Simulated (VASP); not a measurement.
Method: LDA (Ceperley-Alder, Perdew-Zunger), VASP's LDA PAW potentials (set 64) (plane waves; VASP).

The input files of a VASP run:

KPOINTS:
```
k-points along high-symmetry lines
15
Line-mode
Reciprocal
  0.000000   0.000000   0.000000 ! GAMMA
  0.000000   0.500000   0.000000 ! X

  0.000000   0.500000   0.000000 ! X
  0.500000   0.500000   0.000000 ! M

  0.500000   0.500000   0.000000 ! M
  0.000000   0.000000   0.000000 ! GAMMA

  0.000000   0.000000   0.000000 ! GAMMA
  0.500000   0.500000   0.500000 ! R

  0.500000   0.500000   0.500000 ! R
  0.000000   0.500000   0.000000 ! X

  0.500000   0.500000   0.500000 ! R
  0.500000   0.500000   0.000000 ! M
```

File POSCAR:
```
CsSnBr3
1.0
  5.6574964541   0.0000000000   0.0000000000
  0.0000000000   5.6574964541   0.0000000000
  0.0000000000   0.0000000000   5.6574964541
Cs Sn Br
1 1 3
direct
  0.0000000000   0.0000000000   0.0000000000
  0.5000000000   0.5000000000   0.5000000000
  0.5000000000   0.0000000000   0.5000000000
  0.0000000000   0.5000000000   0.5000000000
  0.5000000000   0.5000000000   0.0000000000
```

INCAR:
```
LMAXMIX = 4
ICHARG = 11   # fixed density
LASPH = .True.   # aspherical one-centre terms
ALGO = Normal   # blocked Davidson
LWAVE = .False.
NELM = 100
LORBIT = 11
LCHARG = .False.
LREAL = .False.   # projection in real space or not
PREC = Accurate
ISMEAR = 0   # Gaussian
EDIFF = 1E-7   # SCF stop (eV)
SIGMA = 0.05
ENCUT = 400
SYSTEM = CsSnBr3
```

POTCAR, in this order: Cs_sv Sn_d Br (LDA.64 set). Program: vasp_std. Read from the step before: CHGCAR.

Output of the run:

File OUTCAR:
```
 ion  position               nearest neighbor table
   1  0.000  0.000  0.000-
   2  0.500  0.500  0.500-   3 2.83   4 2.83   5 2.83   5 2.83   3 2.83   4 2.83
   3  0.500  0.000  0.500-   2 2.83   2 2.83
   4  0.000  0.500  0.500-   2 2.83   2 2.83
   5  0.500  0.500  0.000-   2 2.83   2 2.83
  LATTYP: Found a simple cubic cell.
 ALAT       =     5.6574964541
 Subroutine PRICEL returns:
 Original cell was already a primitive cell.
 Subroutine GETGRP returns: Found 48 space group operations
The static configuration has the point symmetry O_h .
The dynamic configuration has the point symmetry O_h .
 Subroutine INISYM returns: Found 48 space group operations
   k-points           NKPTS =     90   k-points in BZ     NKDIM =     90   number of bands    NBANDS=     26
   number of dos      NEDOS =    301   number of ions     NIONS =      5
   total plane-waves  NPLWV =  64000
   dimension x,y,z NGX =    40 NGY =   40 NGZ =   40
   dimension x,y,z NGXF=    80 NGYF=   80 NGZF=   80
   ions per type =               1   1   3
   PREC   = accura    normal or accurate (medium, high low for compatibility)
   ISTART =      0    job   : 0-new  1-cont  2-samecut
   ICHARG =     11    charge: 1-file 2-atom 10-const
   ISPIN  =      1    spin polarized calculation?
   LNONCOLLINEAR =      F non collinear calculations
...
```

### OSZICAR
```
       N       E                     dE             d eps       ncg     rms          rms(c)
DAV:   1     0.359569133295E+03    0.35957E+03   -0.17189E+04  4704   0.140E+03
DAV:   2     0.318294030624E+02   -0.32774E+03   -0.32049E+03  5438   0.320E+02
DAV:   3    -0.151565565497E+02   -0.46986E+02   -0.46191E+02  5678   0.131E+02
DAV:   4    -0.170258070585E+02   -0.18693E+01   -0.18537E+01  5644   0.297E+01
DAV:   5    -0.170742500536E+02   -0.48443E-01   -0.48188E-01  6040   0.461E+00
DAV:   6    -0.170757391570E+02   -0.14891E-02   -0.14887E-02  6046   0.812E-01
DAV:   7    -0.170758129220E+02   -0.73765E-04   -0.73760E-04  6884   0.155E-01
DAV:   8    -0.170758144371E+02   -0.15151E-05   -0.15151E-05  6112   0.174E-02
DAV:   9    -0.170758145023E+02   -0.65224E-07   -0.65434E-07  4848   0.299E-03
   1 F= -.17075815E+02 E0= -.17074258E+02  d E =-.311356E-02
```

File OUTCAR:
```
 val. band max:        2.9774956407   @ k =   0.5000   0.5000   0.4643

 cond. band min:       3.1491620551   @ k =   0.5000   0.5000   0.5000



 k-point     1 :       0.0000    0.0000    0.0000
  band No.  band energies     occupation
      1     -19.4486      2.00000
      2     -19.2473      2.00000
      3     -19.2473      2.00000
      4     -19.1901      2.00000
      5     -19.1901      2.00000
      6     -19.1901      2.00000
      7     -13.3125      2.00000
      8     -12.6048      2.00000
      9     -12.6048      2.00000
     10      -6.2831      2.00000
     11      -6.2831      2.00000
     12      -6.2831      2.00000
     13      -3.4684      2.00000
     14      -2.9877      2.00000
     15      -2.9877      2.00000
     16      -2.9877      2.00000
     17      -0.4974      2.00000
     18      -0.4974      2.00000
     19      -0.4974      2.00000
     20      -0.3061      2.00000
     21      -0.3061      2.00000
     22      -0.3061      2.00000
     23       4.6129      0.00000
     24       5.5475      0.00000
     25       5.5475      0.00000
     26       6.2881      0.00000

 k-point     2 :       0.0000    0.0357    0.0000
  band No.  band energies     occupation
      1     -19.4485      2.00000
      2     -19.2473      2.00000
      3     -19.2472      2.00000
      4     -19.1901      2.00000
      5     -19.1901      2.00000
      6     -19.1901      2.00000
      7     -13.3109      2.00000
      8     -12.6071      2.00000
      9     -12.6047      2.00000
     10      -6.2828      2.00000
     11      -6.2828      2.00000
     12      -6.2827      2.00000
     13      -3.5493      2.00000
     14      -2.9866      2.00000
     15      -2.9866      2.00000
     16      -2.8963      2.00000
     17      -0.4999      2.00000
     18      -0.4996      2.00000
     19      -0.4996      2.00000
     20      -0.3086      2.00000
     21      -0.3086      2.00000
     22      -0.3067      2.00000
     23       4.6288      0.00000
...
```

The density is held fixed in this step, so its total energy and stress have no physical meaning. Unless said otherwise, spin-orbit coupling is left out, though it shifts the bands of the heavy elements here.

The structure comes from a computed database's CsSnBr3 entry (Pm-3m); how it stands against other phases isn't given here. It was relaxed first, which changed the volume by -9 %.
